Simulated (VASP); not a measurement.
Here is the system:

```xyz
2
Lattice="0.0000 2.2350 2.2350 2.2350 0.0000 2.2350 2.2350 2.2350 0.0000" Properties=species:S:1:pos:R:3 pbc="T T T"
Nb     0.0000     0.0000     0.0000
C      2.2350     2.2350     2.2350
```

Computed with PBE GGA, VASP's PBE PAW potentials (set 64) (plane waves; VASP). Numerical set-up: 520 eV cut-off, 11×11×11 Γ-centred mesh, first-order Methfessel-Paxton smearing of 0.10 eV, potentials Nb_sv C.

Give the stress tensor in GPa (positive for a compressed cell).

```
2.58  0.00  0.00
0.00  2.58  0.00
0.00  0.00  2.58
```
The pressure is its mean diagonal, 2.58 GPa.

The compound is NbC in the rock salt structure. The cell was not relaxed at this level. The electron count is odd and the run is not spin-polarised, which forces a metal.
